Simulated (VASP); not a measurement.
Method: PBE GGA, VASP's PBE PAW potentials (set 64) (plane waves; VASP 6.6.1).

VASP input:

POSCAR:
```
ZrN
1
    0.0000000000     2.2900000000     2.2900000000
    2.2900000000     0.0000000000     2.2900000000
    2.2900000000     2.2900000000     0.0000000000
Zr N
1 1
Direct
  0.0000000000   0.0000000000   0.0000000000
  0.5000000000   0.5000000000   0.5000000000
```

File KPOINTS:
```
Automatic mesh
0
Gamma
12 12 12
0 0 0
```

**INCAR**
```
SYSTEM = ZrN
PREC = Accurate
ENCUT = 520
EDIFF = 1E-6
NELM = 100
ALGO = Normal
LREAL = .FALSE.
LASPH = .TRUE.
ISMEAR = 0
SIGMA = 0.05
GGA = PE
LMAXMIX = 4
LWAVE = .FALSE.
LCHARG = .FALSE.
ISIF = 2
NELECT = 17.5
```

POTCAR, in this order: Zr_sv N (PBE.64 set). Program: vasp_std.

The run wrote:

### OSZICAR
```
       N       E                     dE             d eps       ncg     rms          rms(c)
DAV:   1     0.139845285789E+03    0.13985E+03   -0.96692E+03  1872   0.133E+03
DAV:   2    -0.108393751476E+02   -0.15068E+03   -0.14416E+03  2292   0.360E+02
DAV:   3    -0.172873786484E+02   -0.64480E+01   -0.62552E+01  2655   0.720E+01
DAV:   4    -0.174913176064E+02   -0.20394E+00   -0.20317E+00  2425   0.111E+01
DAV:   5    -0.174946034001E+02   -0.32858E-02   -0.32857E-02  2531   0.119E+00    0.231E+01
DAV:   6    -0.143199116559E+02    0.31747E+01   -0.14872E+01  2242   0.314E+01    0.941E+00
DAV:   7    -0.142222106476E+02    0.97701E-01   -0.85135E-01  2209   0.806E+00    0.733E+00
DAV:   8    -0.142220953321E+02    0.11532E-03   -0.26602E-01  2248   0.461E+00    0.311E+00
DAV:   9    -0.142065937510E+02    0.15502E-01   -0.79951E-02  2172   0.216E+00    0.684E-01
DAV:  10    -0.142068883232E+02   -0.29457E-03   -0.27073E-03  2382   0.644E-01    0.532E-01
DAV:  11    -0.142066370470E+02    0.25128E-03   -0.13849E-03  2112   0.330E-01    0.674E-02
DAV:  12    -0.142066301316E+02    0.69154E-05   -0.23958E-05  2628   0.464E-02    0.130E-02
DAV:  13    -0.142066292710E+02    0.86063E-06   -0.13725E-06  1528   0.956E-03
   1 F= -.14206629E+02 E0= -.14205513E+02  d E =-.223188E-02
```

### OUTCAR
```
------------------------ aborting loop because EDIFF is reached ----------------------------------------
  FORCE on cell =-STRESS in cart. coord.  units (eV):
  Direction    XX          YY          ZZ          XY          YZ          ZX
  --------------------------------------------------------------------------------------
  Total        7.0943771      7.0943771      7.0943771      0.0000000      0.0000000     -0.0000000
  in kB      473.2475880    473.2475880    473.2475880      0.0000000      0.0000000     -0.0000000
  external PRESSURE =     473.2475880 kB  Pullay stress =       0.0000000 kB
  volume of cell :       24.02
      direct lattice vectors                 reciprocal lattice vectors
     0.000000000  2.290000000  2.290000000    -0.218340611  0.218340611  0.218340611
     2.290000000  0.000000000  2.290000000     0.218340611 -0.218340611  0.218340611
     2.290000000  2.290000000  0.000000000     0.218340611  0.218340611 -0.218340611
  FREE ENERGIE OF THE ION-ELECTRON SYSTEM (eV)
  ---------------------------------------------------
  free  energy   TOTEN  =       -14.2066292710 eV

  energy  without entropy=      -14.2043973886  energy(sigma->0) =      -14.20551333
```
(Selected blocks of OUTCAR.)

The cell is charged, with a uniform compensating background.

The compound is ZrN in the rock salt structure. The cell was not relaxed at this level. The run is one of a series of settings (ISMEAR = 0, NELECT = 17.5, SIGMA = 0.05 against the base run), some of them coarse on purpose.
